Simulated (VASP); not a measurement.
# SiF₃: intrinsic reaction coordinate

SiF₃, molecule in box, 4 atoms in the cell. PBE, intrinsic reaction coordinate; PAW potentials Si, F (PBE set).

Path: SiF3 inversion.

## Input

INCAR.step1:
```
SYSTEM = SiF3
  PREC = Normal
  ENCUT = 400
  EDIFF = 1E-7
  ISMEAR = 0
  SIGMA = 0.01
  ISYM = 0
  LREAL = .FALSE.
  LASPH = .TRUE.
  NELM = 100
  ALGO = Normal
  LWAVE = .FALSE.
  LCHARG = .FALSE.
  ISPIN = 2
  NUPDOWN = 1
  MAGMOM = 1.0 1.0 1.0 1.0
  IBRION = 2
  NSW = 100
  ISIF = 2
  EDIFFG = -0.005
  POTIM = 0.5
```

INCAR.step2, as INCAR.step1 but for:
```
- IBRION = 2
- NSW = 100
- ISIF = 2
- EDIFFG = -0.005
- POTIM = 0.5
+ IBRION = 5
+ NFREE = 2
+ POTIM = 0.015
+ NSW = 1
```

INCAR.step3, as INCAR.step2 but for:
```
- EDIFF = 1E-7
- IBRION = 5
- NFREE = 2
- POTIM = 0.015
- NSW = 1
+ EDIFF = 1E-8
+ IBRION = 44
+ NSW = 600
+ EDIFFG = -0.005
```

INCAR.step4, as INCAR.step3 but for:
```
- EDIFF = 1E-8
- IBRION = 44
- NSW = 600
- EDIFFG = -0.005
+ EDIFF = 1E-6
+ IBRION = 40
+ IRC_DIRECTION = -1
+ IRC_STOP = 8
+ IRC_VNORM0 = 0.01
+ NSW = 900
+ ISIF = 2
```

INCAR.step5, as INCAR.step4 but for:
```
- IRC_DIRECTION = -1
+ IRC_DIRECTION = 1
```

KPOINTS:
```
k-points
0
Gamma
  1 1 1
```

POSCAR.step1:
```
SiF3
1.0
    9.0000000000      0.0000000000      0.0000000000
    0.0000000000      9.5000000000      0.0000000000
    0.0000000000      0.0000000000      8.0000000000
Si F
1 3
Direct
    0.4559486111      0.5000000000      0.5538578342
    0.6230616664      0.5000000000      0.4820473886
    0.3723920834      0.6371070906      0.4820473886
    0.3723920834      0.3628929094      0.4820473886
```

POSCAR.step2:
```
SiF3
1.0
    9.0000000000      0.0000000000      0.0000000000
    0.0000000000      9.5000000000      0.0000000000
    0.0000000000      0.0000000000      8.0000000000
Si F
1 3
Direct
    0.4559486111      0.5000000000      0.5000000000
    0.6321541667      0.5000000000      0.5000000000
    0.3678458333      0.6445669881      0.5000000000
    0.3678458333      0.3554330119      0.5000000000
```

POSCAR.step3:
```
SiF3
1.0
    9.0000000000      0.0000000000      0.0000000000
    0.0000000000      9.5000000000      0.0000000000
    0.0000000000      0.0000000000      8.0000000000
Si F
1 3
Direct
    0.4559486111      0.5000000000      0.5000000000
    0.6321541667      0.5000000000      0.5000000000
    0.3678458333      0.6445669881      0.5000000000
    0.3678458333      0.3554330119      0.5000000000

    0.0000018598     -0.0000018598      0.7627961536
   -0.0000011306     -0.0000113062     -0.3735361765
    0.0000011306     -0.0000079143     -0.3732376940
    0.0000079143     -0.0000090449     -0.3732376940
```

POSCAR.step4:
```
SiF3                                    
   1.00000000000000     
     9.0000000000000000    0.0000000000000000    0.0000000000000000
     0.0000000000000000    9.5000000000000000    0.0000000000000000
     0.0000000000000000    0.0000000000000000    8.0000000000000000
  Si              F             
     1     3
Direct
     0.4559215248279785    0.4999999978821710    0.4999979347055919
     0.6358240133033843    0.4999999999577966    0.5000006070294830
     0.3660244524435802    0.6475404171285950    0.5000015710070613
     0.3660244538192768    0.3524595850483167    0.5000001249389939
 
  0.73460516E-04 -0.61703992E-05  0.86564015E+00
 -0.74466546E-02  0.16773417E-06 -0.28911426E+00
  0.36852087E-02 -0.67227678E-02 -0.28888308E+00
  0.36880194E-02  0.67286659E-02 -0.28888327E+00
```

Commands (each step's output is kept before the next begins):
```
cat potpaw_PBE.64/Si/POTCAR potpaw_PBE.64/F/POTCAR > POTCAR
cp INCAR.step1 INCAR
cp POSCAR.step1 POSCAR
mpirun -np 4 vasp_gam > vasp.out
cp INCAR.step2 INCAR
cp POSCAR.step2 POSCAR
mpirun -np 4 vasp_gam > vasp.out
# the block under the positions in POSCAR is the starting axis: the most unstable mode of the Hessian, divided by the root of the mass
cp INCAR.step3 INCAR
cp POSCAR.step3 POSCAR
mpirun -np 4 vasp_gam > vasp.out
# POSCAR is the CONTCAR of the converged dimer run, with its unstable direction
cp INCAR.step4 INCAR
cp POSCAR.step4 POSCAR
mpirun -np 4 vasp_gam > vasp.out
# POSCAR is the CONTCAR of the converged dimer run, with its unstable direction
cp INCAR.step5 INCAR
mpirun -np 4 vasp_gam > vasp.out
```

## Result

- Barrier from the relaxed minimum (eV): 1.168

Energy along the reaction coordinate:

| Coordinate (Å) | Energy from the saddle (eV) |
|---|---|
| -0.570 | -1.167 |
| -0.510 | -1.145 |
| -0.458 | -1.096 |
| -0.397 | -1.006 |
| -0.315 | -0.828 |
| -0.254 | -0.656 |
| -0.206 | -0.502 |
| -0.151 | -0.314 |
| -0.085 | -0.113 |
| -0.039 | -0.026 |
| 0.055 | -0.049 |
| 0.097 | -0.145 |
| 0.159 | -0.343 |
| 0.215 | -0.534 |
| 0.266 | -0.696 |
| 0.320 | -0.843 |
| 0.401 | -1.015 |
| 0.456 | -1.095 |
| 0.514 | -1.148 |
| 0.578 | -1.166 |

VASP 6.6.1 took 1320 s on 4 cores (Intel Xeon Platinum 8259CL @ 2.50GHz (Skylake/Cascade Lake)), a shared host.
